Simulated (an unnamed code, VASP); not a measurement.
# Cross-check of Be2TeO (CuAu-ordered zincblende type (invented)) between VASP and the unnamed code

Wanted: the spread between two codes on one cell, functional and k mesh. The cell is generated by rule, not measured, and may not be a known phase. The cell is taken from a series of runs on this material, whose earlier steps may have relaxed, scaled, displaced or heated it; both programs get it as it stands.

Calculated with the unnamed code; plane waves, with VASP 6.6.1 beside it; PBEsol.

## Step 1: Set-up

Symmetry: P-4m2, No. 115, tetragonal system. Conventional cell: a = 3.355 Å, b = 3.355 Å, c = 4.745 Å, α = 90.00°, β = 90.00°, γ = 90.00°. Nearest to O lie 4 Be at 2.05 Å. Nearest to Te lie 4 Be at 2.05 Å. Be has 2 O at 2.05 Å and 2 Te at 2.05 Å nearest. Farther neighbours and most contacts between anions are not listed.

As a file:

```cif
data_structure
_symmetry_space_group_name_H-M 'P 1'
_symmetry_Int_Tables_number 1
_cell_length_a 3.3550
_cell_length_b 3.3550
_cell_length_c 4.7447
_cell_angle_alpha 90.000
_cell_angle_beta 90.000
_cell_angle_gamma 90.000
_cell_volume 53.41
loop_
_atom_site_label
_atom_site_type_symbol
_atom_site_fract_x
_atom_site_fract_y
_atom_site_fract_z
_atom_site_occupancy
O1 O 0.00000 0.00000 0.00000 1
Te2 Te 0.50000 0.50000 0.50000 1
Be3 Be 0.00000 0.50000 0.25000 1
Be4 Be 0.50000 0.00000 0.75000 1
```

## Step 2: VASP: relaxation of cell and atoms, PBEsol

The relaxed volume is the usual yardstick between codes: in a stiff, nearly cubic crystal its relative difference is about their pressure difference at one cell divided by the bulk modulus.

Lines of VASP's logs that name or quote its potential files are left out.

The input, INCAR:

```
ALGO     = Normal         # electronic algorithm
EDIFF    = 1E-6           # SCF threshold, eV
EDIFFG   = -0.05          # ionic threshold
ENCUT    = 600            # plane-wave cutoff, eV
GGA      = PS             # functional
IBRION   = 2              # ionic algorithm
ISIF     = 3              # what is computed and relaxed
ISMEAR   = 0              # smearing method
LASPH    = T              # aspherical terms in the spheres
LCHARG   = F              # write CHGCAR
LREAL    = F              # projectors in reciprocal space
LWAVE    = F              # write WAVECAR
NELM     = 60             # most SCF steps
NSW      = 100            # ionic steps
PREC     = Accurate       # precision mode
SIGMA    = 0.1            # smearing width, eV
```

The input, POSCAR:

```
Be2TeO
1.0
    3.3549800000      0.0000000000      0.0000000000
    0.0000000000      3.3549800000      0.0000000000
    0.0000000000      0.0000000000      4.7446600000
O Te Be
1 1 2
Direct
    0.0000000000      0.0000000000      0.0000000000
    0.5000000000      0.5000000000      0.5000000000
    0.0000000000      0.5000000000      0.2500000000
    0.5000000000      0.0000000000      0.7500000000
```

The input, KPOINTS:

```
k-points
0
Gamma
  6 6 4
```

Potentials, in the order of the species: O, Te and Be (PBE family, release 64).

Command:

```bash
$ mpirun -np 1 vasp_std > vasp.out
```

Numbers of over 12 decimals in the logs are rounded to 6 here.

The log of the run:

```text
[banner, memory and clock lines left out]
POSCAR found type information on POSCAR O TeBe
 POSCAR found :  3 types and       4 ions
|                                                                             |
|                                                                             |
|     You enforced a specific xc type in the INCAR file but a different       |
|     [... a line on the potential file left out ...]
|     I HOPE YOU KNOW WHAT YOU ARE DOING!                                     |
|                                                                             |

 LDA part: xc-table for (Slater+PW92), standard interpolation
 POSCAR, INCAR and KPOINTS ok, starting setup
 FFT: planning ... GRIDC
 FFT: planning ... GRID_SOFT
 FFT: planning ... GRID
 WAVECAR not read
 entering main loop
N       E                     dE             d eps       ncg     rms          rms(c)
DAV:   1     0.638339602161E+02    0.63834E+02   -0.71731E+03   720   0.128E+03
DAV:   2    -0.138173326807E+02   -0.77651E+02   -0.71586E+02  1032   0.203E+02
DAV:   3    -0.186308796687E+02   -0.48135E+01   -0.47479E+01   948   0.557E+01
DAV:   4    -0.187089005100E+02   -0.78021E-01   -0.77884E-01   840   0.836E+00
DAV:   5    -0.187106361031E+02   -0.17356E-02   -0.17351E-02   944   0.117E+00    0.924E+00
DAV:   6    -0.176738349359E+02    0.10368E+01   -0.49704E+00   864   0.214E+01    0.570E+00
DAV:   7    -0.174967503845E+02    0.17708E+00   -0.50254E-01   840   0.753E+00    0.350E+00
DAV:   8    -0.174505801805E+02    0.46170E-01   -0.22446E-01   820   0.413E+00    0.705E-01
DAV:   9    -0.174463775265E+02    0.42027E-02   -0.12423E-02   912   0.119E+00    0.374E-01
DAV:  10    -0.174462726065E+02    0.10492E-03   -0.20632E-03   820   0.376E-01    0.531E-02
DAV:  11    -0.174463010043E+02   -0.28398E-04   -0.20878E-04   956   0.126E-01    0.195E-02
DAV:  12    -0.174463099028E+02   -0.88985E-05   -0.31488E-05   964   0.618E-02    0.125E-02
DAV:  13    -0.174463089507E+02    0.95206E-06   -0.34651E-06   792   0.207E-02
   1 F= -.17446309E+02 E0= -.17446309E+02  d E =-.174463E+02
[... from here on, the cycles between the ionic steps are left out ...]
   2 F= -.19452030E+02 E0= -.19451398E+02  d E =-.200572E+01
   3 F= -.19575241E+02 E0= -.19575219E+02  d E =-.212893E+01
   4 F= -.20112956E+02 E0= -.20112431E+02  d E =-.537715E+00
   5 F= -.20332912E+02 E0= -.20331198E+02  d E =-.757671E+00
   6 F= -.20333418E+02 E0= -.20331560E+02  d E =-.758177E+00
   7 F= -.20368194E+02 E0= -.20365202E+02  d E =-.347760E-01
   8 F= -.20369013E+02 E0= -.20366305E+02  d E =-.355952E-01
   9 F= -.20369084E+02 E0= -.20366303E+02  d E =-.356652E-01
       N       E                     dE             d eps       ncg     rms          rms(c)
DAV:   1    -0.203726096926E+02   -0.35257E-02   -0.80692E-02   736   0.251E+00    0.359E-01
DAV:   2    -0.203705130243E+02    0.20967E-02   -0.86868E-03   860   0.892E-01    0.903E-02
DAV:   3    -0.203702750566E+02    0.23797E-03   -0.58110E-04   920   0.271E-01    0.468E-02
DAV:   4    -0.203702185232E+02    0.56533E-04   -0.22361E-04   920   0.110E-01    0.344E-02
DAV:   5    -0.203702134081E+02    0.51150E-05   -0.11279E-05   852   0.353E-02    0.291E-02
DAV:   6    -0.203702121413E+02    0.12668E-05   -0.66565E-06   860   0.208E-02    0.477E-03
DAV:   7    -0.203702121691E+02   -0.27792E-07   -0.34637E-07   436   0.513E-03
  10 F= -.20370212E+02 E0= -.20367801E+02  d E =-.112862E-02
[... lines that VASP prints between these steps are left out, but for these:]
 ZBRENT: extrapolating
 ZBRENT: interpolating
 reached required accuracy - stopping structural energy minimisation
```

From OUTCAR (step 2):

```text
 ion  position               nearest neighbor table
   1  0.000  0.000  0.000-   3 2.05   4 2.05   3 2.05   4 2.05
   2  0.500  0.500  0.500-   3 2.05   4 2.05   4 2.05   3 2.05
   3  0.000  0.500  0.250-   1 2.05   2 2.05   1 2.05   2 2.05
   4  0.500  0.000  0.750-   1 2.05   2 2.05   2 2.05   1 2.05

----------------------------------------------------------------------------------------

  volume of cell :      53.4054

  direct lattice vectors                    reciprocal lattice vectors
     3.354980000  0.000000000  0.000000000     0.298064370  0.000000000  0.000000000
     0.000000000  3.354980000  0.000000000     0.000000000  0.298064370  0.000000000
     0.000000000  0.000000000  4.744660000     0.000000000  0.000000000  0.210763258

 Following reciprocal coordinates:
            Coordinates               Weight
  0.000000  0.000000  0.000000      1.000000
  0.166667  0.000000  0.000000      4.000000
  0.333333  0.000000  0.000000      4.000000
  0.500000  0.000000  0.000000      2.000000
  0.166667  0.166667  0.000000      4.000000
  0.333333  0.166667  0.000000      8.000000
  0.500000  0.166667  0.000000      4.000000
  0.333333  0.333333  0.000000      4.000000
  0.500000  0.333333  0.000000      4.000000
  0.500000  0.500000  0.000000      1.000000
  0.000000  0.000000  0.250000      2.000000
  0.166667  0.000000  0.250000      8.000000
  0.333333  0.000000  0.250000      8.000000
  0.500000  0.000000  0.250000      4.000000
  0.166667  0.166667  0.250000      8.000000
  0.333333  0.166667  0.250000     16.000000
  0.500000  0.166667  0.250000      8.000000
  0.333333  0.333333  0.250000      8.000000
  0.500000  0.333333  0.250000      8.000000
  0.500000  0.500000  0.250000      2.000000
  0.000000  0.000000  0.500000      1.000000
  0.166667  0.000000  0.500000      4.000000
  0.333333  0.000000  0.500000      4.000000
[...]
7       3.4875      2.00000
      8       4.3716      2.00000
      9       8.0086      0.00000
     10       9.9040      0.00000
     11      10.9513      0.00000
     12      11.2825      0.00000

 k-point    10 :       0.5000    0.5000    0.0000
  band No.  band energies     occupation
      1     -12.5061      2.00000
      2      -3.4333      2.00000
      3      -0.2667      2.00000
      4      -0.2667      2.00000
      5       2.1775      2.00000
      6       3.1985      2.00000
      7       3.1985      2.00000
      8       4.5729      2.00000
      9       7.3140      1.99988
     10       9.3203      0.00000
     11      10.3391      0.00000
     12      10.3391      0.00000

 k-point    11 :       0.0000    0.0000    0.2500
  band No.  band energies     occupation
      1     -12.7413      2.00000
      2      -5.8663      2.00000
      3       0.7120      2.00000
      4       0.8692      2.00000
      5       0.8692      2.00000
      6       3.8143      2.00000
      7       7.1433      2.00000
      8       7.1433      2.00000
      9       7.9207      0.00000
     10      11.3737      0.00000
     11      13.0976      0.00000
     12      13.3110      0.00000

 k-point    12 :       0.1667    0.0000    0.2500
  band No.  band energies     occupation
      1     -12.7047      2.00000
      2      -5.6419      2.00000
      3      -0.0309      2.00000
      4       0.9611      2.00000
      5       1.4892      2.00000
      6       3.5844      2.00000
      7       5.5077      2.00000
      8       7.2734      1.99999
      9       8.4413      0.00000
     10      11.8967      0.00000
     11      12.2358      0.00000
     12      12.9398      0.00000

 [... further k-points ...]

------------------------ aborting loop because EDIFF is reached ----------------------------------------

  FORCE on cell =-STRESS in cart. coord.  units (eV):
  Direction    XX          YY          ZZ          XY          YZ          ZX
  --------------------------------------------------------------------------------------
  augment   -20.48677   -20.48677   -19.31366     0.00000     0.00000     0.00000
  -------------------------------------------------------------------------------------
  Total       -0.0496526     -0.0496526      0.0193354      0.0000000      0.0000000      0.0000000
  in kB       -1.5006162     -1.5006162      0.5843610      0.0000000      0.0000000      0.0000000
  external PRESSURE =      -0.8056238 kB  Pullay stress =       0.0000000 kB

 VOLUME and BASIS-vectors are now :
 -----------------------------------------------------------------------------
  energy-cutoff  :      600.00
  volume of cell :       53.01
      direct lattice vectors                 reciprocal lattice vectors
     3.384165190  0.000000000 -0.000000000     0.295493850  0.000000000 -0.000000000
     0.000000000  3.384165190  0.000000000    -0.000000000  0.295493850 -0.000000000
     0.000000000  0.000000000  4.628922674     0.000000000  0.000000000  0.216032989

 POSITION                                       TOTAL-FORCE (eV/Angst)
 -----------------------------------------------------------------------------------
      3.38417      0.00000     -0.00000         0.000000     -0.000000      0.000000
      1.69208      1.69208      2.31446        -0.000000      0.000000      0.000000
      0.00000      1.69208      0.63616         0.000000      0.000000      0.006561
      1.69208      3.38417      3.99276        -0.000000     -0.000000     -0.006561
 -----------------------------------------------------------------------------------
    total drift:                                0.000000      0.000000     -0.000000

  FREE ENERGIE OF THE ION-ELECTRON SYSTEM (eV)
  ---------------------------------------------------
  free  energy   TOTEN  =       -20.3702121691 eV

  energy  without entropy=      -20.3653908118  energy(sigma->0) =      -20.36780149

 reached required accuracy - stopping structural energy minimisation

[... 12 further parts left out ...]
```

CONTCAR:

```
Be2TeO
   1.00000000000000
     3.3841651904689605    0.0000000000000000   -0.0000000000000000
     0.0000000000000000    3.3841651904689605    0.0000000000000000
     0.0000000000000000    0.0000000000000000    4.6289226737669900
  O               Te              Be
     1     1     2
Direct
     1.0000000000000000    0.0000000000000000    0.0000000000000000
     0.5000000000000000    0.5000000000000000    0.5000000000000000
     0.0000000000000000    0.5000000000000000    0.1374316039944811
     0.5000000000000000    1.0000000000000000    0.8625683960055190
```

(Part 1 of 2 ends here.)

[Lines on the potential files, build, host, timing and source positions are cut from VASP's logs without a mark.]

[Logs are printed without paths, hosts, clocks, repeated set-up lines and the standing remarks that a program may print on its own settings, such as how far it seeks lower states.]

[Hosts, paths, dates, database ids (printed as entryN), source tags and the programs' standing remarks are cut or masked in the printed files.]

[VASP runs that did not converge can be left out without a line of their own.]
